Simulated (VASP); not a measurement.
# YTe2 (Fm-3m) in VASP: single point with PBEsol

Aim: the single point of YTe2 with PBEsol.

All numbers are computed with VASP 6.6.1; they aren't measurements. Logs are shortened: lines on timing, memory, paths and dates and some standing lists are left out, and cuts for length are marked.

### 1 The cell of the first run

Symmetry: Fm-3m, No. 225, cubic system. The conventional cell has a = 7.289 Å, b = 7.289 Å, c = 7.289 Å, α = 90.00°, β = 90.00°, γ = 90.00°. Within 4.2 Å of Y (site symmetry m-3m) lie 8 Te at 3.16 Å. Within 4.2 Å of Te (site symmetry -43m) lie 4 Y at 3.16 Å and 6 Te at 3.64 Å.

### 2 Single point, PBEsol

Input file POSCAR:

```
YTe2
1.0
    0.0000000000      3.6443605492      3.6443605492
    3.6443605492      0.0000000000      3.6443605492
    3.6443605492      3.6443605492      0.0000000000
Y Te
1 2
Direct
    0.0000000000      0.0000000000      0.0000000000
    0.2500000000      0.2500000000      0.2500000000
    0.7500000000      0.7500000000      0.7500000000
```

Input file INCAR.step1:

```
SYSTEM = YTe2
PREC = Accurate
ENCUT = 520
EDIFF = 1E-6
ISMEAR = 0
SIGMA = 0.05
LREAL = .FALSE.
LASPH = .TRUE.
NELM = 100
ALGO = Normal
ISIF = 2
LWAVE = .FALSE.
LCHARG = .TRUE.
LMAXMIX = 4
GGA = PS
NBANDS = 18
```

Input file KPOINTS.step1:

```
regular mesh
0
G
  8 8 8
  0 0 0
```

Input file INCAR.step2:

```
SYSTEM = YTe2
PREC = Accurate
ENCUT = 520
EDIFF = 1E-6
ISMEAR = -5
SIGMA = 0.05
LREAL = .FALSE.
LASPH = .TRUE.
NELM = 100
ALGO = Normal
ISIF = 2
LWAVE = .FALSE.
LCHARG = .FALSE.
LMAXMIX = 4
GGA = PS
LORBIT = 10
NBANDS = 18
NEDOS = 2001
ICHARG = 11
```

Input file KPOINTS.step2:

```
regular mesh
0
G
  12 12 12
  0 0 0
```

Potentials or basis: VASP PAW PBE potentials, release 64 (Y_sv, Te).

Command:

```sh
cat potpaw_PBE.64/Y_sv/POTCAR potpaw_PBE.64/Te/POTCAR > POTCAR
cp INCAR.step1 INCAR
cp KPOINTS.step1 KPOINTS
mpirun -np 1 vasp_std > vasp.out
cp INCAR.step2 INCAR
cp KPOINTS.step2 KPOINTS
mpirun -np 1 vasp_std > vasp.out
```

OUTCAR:

```text
SYSTEM = YTe2
   PREC = Accurate
   ENCUT = 520
   EDIFF = 1E-6
   ISMEAR = -5
   LREAL = .FALSE.
   LASPH = .TRUE.
   NELM = 100
   ISIF = 2
   GGA = PS
   LORBIT = 10
   ICHARG = 11

 ion  position               nearest neighbor table
   1  0.000  0.000  0.000-   3 3.16   3 3.16   3 3.16   2 3.16   3 3.16   2 3.16   2 3.16   2 3.16

   2  0.250  0.250  0.250-   1 3.16   1 3.16   1 3.16   1 3.16   3 3.64   3 3.64   3 3.64   3 3.64
                             3 3.64   3 3.64
   3  0.750  0.750  0.750-   1 3.16   1 3.16   1 3.16   1 3.16   2 3.64   2 3.64   2 3.64   2 3.64
                             2 3.64   2 3.64

  LATTYP: Found a face centered cubic cell.
 ALAT       =     7.2887210984

  Lattice vectors:

 A1 = (   0.0000000000,   3.6443605492,   3.6443605492)
 A2 = (   3.6443605492,   0.0000000000,   3.6443605492)
 A3 = (   3.6443605492,   3.6443605492,   0.0000000000)

Analysis of symmetry for initial positions (statically):
=====================================================================
 Subroutine PRICEL returns:
 Original cell was already a primitive cell.

 Routine SETGRP: Setting up the symmetry group for a
 face centered cubic supercell.

 Subroutine GETGRP returns: Found 48 space group operations
 (whereof 48 operations were pure point group operations)
 out of a pool of 48 trial point group operations.

The static configuration has the point symmetry O_h .

Analysis of symmetry for dynamics (positions and initial velocities):
=====================================================================
 Subroutine PRICEL returns:
 Original cell was already a primitive cell.

 Routine SETGRP: Setting up the symmetry group for a
 face centered cubic supercell.

 Subroutine GETGRP returns: Found 48 space group operations
 (whereof 48 operations were pure point group operations)
 out of a pool of 48 trial point group operations.

The dynamic configuration has the point symmetry O_h .

 Subroutine INISYM returns: Found 48 space group operations
 (whereof 48 operations are pure point group operations),
 and found     1 'primitive' translations

----------------------------------------------------------------------------------------

                                     Primitive cell

  volume of cell :      96.8042

[... 97 lines left out ...]
   NFREE  =      0    steps in history (QN), initial steepest desc. (CG)
   ISIF   =      2    stress and relaxation
   ISYM   =      2    0-nonsym 1-usesym 2-fastsym
   POTIM  = 0.5000    time-step for ionic-motion
   TEBEG  =    0.0;   TEEND  =   0.0 temperature during run
   PSTRESS=    0.0 pullay stress
   NELECT =      23.0000    total number of electrons
   NUPDOWN=      -1.0000    fix difference up-down
   EMIN   =  10.00;   EMAX   =-10.00  energy-range for DOS
   EFERMI =   0.00;   METHOD = LEGACY
   ISMEAR =    -5;   SIGMA  =   0.05  broadening in eV -4-tet -1-fermi 0-gaus
   EFERMI_NEDOS =   21; number of points for ismear=-14 and -15
   IALGO  =     38    algorithm
   IMIX   =      4    mixing-type and parameters
     AMIX     =   0.40;   BMIX     =  1.00
     AMIX_MAG =   1.60;   BMIX_MAG =  1.00
  volume/ion in A,a.u.               =      32.27       217.76
  Fermi-wavevector in a.u.,A,eV,Ry     =   1.013957  1.916100 13.988263  1.028108
  Thomas-Fermi vector in A             =   2.147156
   LORBIT       =     10    0 simple, 1 ext, 2 COOP (PROOUT), +10 PAW based schemes
   GGA     = PS    functional components
   LHFCALC =     F    Hartree Fock is set to
   AEXX    =    0.0000 exact exchange contribution
   IVDW    =     0    specifies the selected vdW correction
   LEPSILON=     F    determine dielectric tensor
   LRPA    =     F    only Hartree local field effects (RPA)
 non-spin polarized calculation
 Fermi weights with tetrahedron method with Bloechl corrections
  energy-cutoff  :      520.00
  volume of cell :       96.80
 maximum number of plane-waves:      2661
 NGX is ok and might be reduce to    40

 number of electron      23.0000001 magnetization

 Free energy of the ion-electron system (eV)
  ---------------------------------------------------
  ext. energy  EPLUGINS =         0.00000000
  ---------------------------------------------------
  free energy    TOTEN  =       -16.80219983 eV

  energy without entropy =      -16.80219983  energy(sigma->0) =      -16.80219983

 E-fermi :   4.7544     XC(G=0):  -9.3374

 val. band max:        4.8042708028   @ k =   0.3333   0.2500   0.0833
 cond. band min:       4.7118692676   @ k =   0.0833   0.0000   0.0000
 fundamental gap:     -0.0924015352
 Fermi energy:         4.7544268060

 k-point     1 :       0.0000    0.0000    0.0000
  band No.  band energies     occupation
      1     -37.8773      2.00000
      2     -17.8915      2.00000
      3     -17.8915      2.00000
      4     -17.8915      2.00000
      5      -7.0426      2.00000
      6      -4.3970      2.00000
[... 481 lines left out ...]
      5      -5.8960      2.00000
      6      -5.6509      2.00000
[... 10 lines left out ...]
     17       9.5625      0.00000
     18      10.5616      0.00000

 [... further k-points ...]

------------------------ aborting loop because EDIFF is reached ----------------------------------------

  FORCE on cell =-STRESS in cart. coord.  units (eV):
  Direction    XX          YY          ZZ          XY          YZ          ZX
  --------------------------------------------------------------------------------------
  -------------------------------------------------------------------------------------
  Total        0.0655291      0.0655291      0.0655291      0.0000000      0.0000000     -0.0000000
  in kB        1.0845524      1.0845524      1.0845524      0.0000000      0.0000000     -0.0000000
  external PRESSURE =       1.0845524 kB  Pullay stress =       0.0000000 kB

 VOLUME and BASIS-vectors are now :
 -----------------------------------------------------------------------------
  energy-cutoff  :      520.00
  volume of cell :       96.80
      direct lattice vectors                 reciprocal lattice vectors
     0.000000000  3.644360549  3.644360549    -0.137198280  0.137198280  0.137198280
     3.644360549  0.000000000  3.644360549     0.137198280 -0.137198280  0.137198280
     3.644360549  3.644360549  0.000000000     0.137198280  0.137198280 -0.137198280

 POSITION                                       TOTAL-FORCE (eV/Angst)
 -----------------------------------------------------------------------------------
      0.00000      0.00000      0.00000        -0.000000      0.000000     -0.000000
      1.82218      1.82218      1.82218         0.000000     -0.000000      0.000000
      5.46654      5.46654      5.46654        -0.000000      0.000000     -0.000000
 -----------------------------------------------------------------------------------
    total drift:                               -0.000000      0.000000      0.000000

  FREE ENERGIE OF THE ION-ELECTRON SYSTEM (eV)
  ---------------------------------------------------
  free  energy   TOTEN  =       -16.8021998334 eV

  energy  without entropy=      -16.8021998334  energy(sigma->0) =      -16.80219983

 total charge

# of ion       s       p       d       f       tot
--------------------------------------------------
    1        2.172   6.293   0.930   0.035   9.430
    2        1.379   2.012   0.024   0.000   3.415
    3        1.379   2.012   0.024   0.000   3.415
--------------------------------------------------
tot          4.930  10.316   0.979   0.035  16.260
```

Wall time 58 s (1 thread of Intel Xeon 6975P-C (Granite Rapids), shared host); peak memory 0.32 GiB.

What came out:

```yaml
Valence_electrons_inside_the_program's_atomic_spheres: Y 9.43; Te 3.42
```

Caveat: the PAW data sets were made with another functional, which shifts forces and pressure a little; spin-orbit coupling is left out, which moves the levels of the heavy elements; an odd number of electrons without spin polarisation forces a metal; a magnetic or distorted state may lie lower.
